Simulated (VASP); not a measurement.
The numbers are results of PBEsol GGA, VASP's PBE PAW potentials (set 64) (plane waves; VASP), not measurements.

Input for VASP

KPOINTS:
```
Regular mesh
0
Gamma
 8 8 8
0 0 0
```

**INCAR**
```
ALGO = Normal
EDIFF = 1E-6
ENCUT = 300
GGA = PS
ISIF = 2
ISMEAR = 0
LASPH = T
LCHARG = F
LMAXMIX = 6
LREAL = F
LWAVE = F
NELM = 100
PREC = Accurate
SIGMA = 0.1
SYSTEM = Hg
```

POSCAR:
```
Hg
1
   -2.8237770000     2.8237770000     1.5406870000
    2.8237770000    -2.8237770000     1.5406870000
    2.8237770000     2.8237770000    -1.5406870000
Hg
2
Direct
  0.7500000000   0.2500000000   0.5000000000
  0.0000000000   0.0000000000   0.0000000000
```

POTCAR, in this order: Hg (PBE.64 set). Program: vasp_std.

The resulting files:

OSZICAR:
```
       N       E                     dE             d eps       ncg     rms          rms(c)
DAV:   1     0.122065808888E+03    0.12207E+03   -0.95334E+03  1928   0.933E+02
DAV:   2     0.934702286454E+00   -0.12113E+03   -0.11802E+03  1992   0.291E+02
DAV:   3    -0.124211880045E+01   -0.21768E+01   -0.21739E+01  2248   0.456E+01
DAV:   4    -0.124430818127E+01   -0.21894E-02   -0.21893E-02  2248   0.124E+00
DAV:   5    -0.124431211947E+01   -0.39382E-05   -0.39382E-05  2328   0.510E-02    0.587E+00
DAV:   6    -0.113629888131E+01    0.10801E+00   -0.27616E-01  2016   0.589E+00    0.440E+00
DAV:   7    -0.112404473523E+01    0.12254E-01   -0.42672E-02  2224   0.193E+00    0.179E+00
DAV:   8    -0.112278164335E+01    0.12631E-02   -0.42670E-03  1984   0.869E-01    0.994E-02
DAV:   9    -0.112279392019E+01   -0.12277E-04   -0.20567E-05  2432   0.521E-02    0.256E-02
DAV:  10    -0.112280957310E+01   -0.15653E-04   -0.11420E-05  1976   0.330E-02    0.550E-03
DAV:  11    -0.112280976022E+01   -0.18712E-06   -0.72520E-07  1248   0.989E-03
   1 F= -.11228098E+01 E0= -.11213351E+01  d E =-.294930E-02
```

### OUTCAR
```
------------------------ aborting loop because EDIFF is reached ----------------------------------------
  FORCE on cell =-STRESS in cart. coord.  units (eV):
  Direction    XX          YY          ZZ          XY          YZ          ZX
  --------------------------------------------------------------------------------------
  Total        0.2822452      0.2822452     -0.3733377      0.0000000      0.0000000      0.0000000
  in kB        9.2024176      9.2024176    -12.1724283      0.0000000      0.0000000      0.0000000
  external PRESSURE =       2.0774690 kB  Pullay stress =       0.0000000 kB
  volume of cell :       49.14
      direct lattice vectors                 reciprocal lattice vectors
    -2.823777000  2.823777000  1.540687000     0.000000000  0.177067807  0.324530550
     2.823777000 -2.823777000  1.540687000     0.177067807  0.000000000  0.324530550
     2.823777000  2.823777000 -1.540687000     0.177067807  0.177067807  0.000000000
 POSITION                                       TOTAL-FORCE (eV/Angst)
 -----------------------------------------------------------------------------------
     -0.00000      2.82378      0.77034         0.000000      0.000000      0.000000
      0.00000      0.00000      0.00000        -0.000000     -0.000000     -0.000000
 -----------------------------------------------------------------------------------
    total drift:                                0.000000      0.000000     -0.000000
  FREE ENERGIE OF THE ION-ELECTRON SYSTEM (eV)
  ---------------------------------------------------
  free  energy   TOTEN  =        -1.1228097602 eV

  energy  without entropy=       -1.1198604574  energy(sigma->0) =       -1.12133511
```
(Selected blocks of OUTCAR.)

File OUTCAR:
```
 val. band max:        2.2935467477   @ k =   0.2500   0.2500  -0.0000

 cond. band min:       2.4538471455   @ k =  -0.3750   0.5000   0.2500


 Fermi energy:         2.4092413690

 k-point     1 :       0.0000    0.0000    0.0000
  band No.  band energies     occupation
      1      -6.6355      2.00000
      2      -5.7247      2.00000
      3      -5.6260      2.00000
      4      -5.3269      2.00000
      5      -5.2028      2.00000
      6      -4.0550      2.00000
      7      -4.0550      2.00000
      8      -4.0128      2.00000
      9      -4.0128      2.00000
     10      -3.4803      2.00000
     11      -2.9920      2.00000
     12       4.2408      0.00000
     13       4.2408      0.00000
     14       4.2639      0.00000
     15      10.4381      0.00000
     16      13.9734      0.00000

 k-point     2 :       0.1250    0.0000   -0.0000
  band No.  band energies     occupation
      1      -6.2837      2.00000
      2      -5.6802      2.00000
      3      -5.5275      2.00000
      4      -5.0872      2.00000
      5      -5.0447      2.00000
      6      -4.3021      2.00000
      7      -4.2510      2.00000
      8      -4.0348      2.00000
      9      -4.0129      2.00000
     10      -3.5195      2.00000
     11      -3.0671      2.00000
     12       3.1630      0.00000
     13       4.4475      0.00000
     14       6.1175      0.00000
     15      10.8258      0.00000
     16      12.6187      0.00000

 k-point     3 :       0.2500    0.0000   -0.0000
  band No.  band energies     occupation
      1      -5.6382      2.00000
      2      -5.5331      2.00000
      3      -5.3025      2.00000
      4      -4.6609      2.00000
      5      -4.6585      2.00000
      6      -4.5753      2.00000
      7      -4.2230      2.00000
      8      -4.1745      2.00000
      9      -4.0468      2.00000
     10      -3.6307      2.00000
     11      -3.1817      2.00000
     12       2.7030      0.00003
     13       4.9178      0.00000
...
```

Unless said otherwise, spin-orbit coupling is left out, though it shifts the bands of the heavy elements here.

The structure was generated: Hg was put into an ordered model structure, which need not be its known phase. The cell was not relaxed at this level. It is a metal: the band edges printed are only the highest filled and lowest empty levels on this k-mesh, not the edges of a gap. The Pulay stress of zero is a setting, not an estimate, so the small pressure is uncertain at this cutoff.
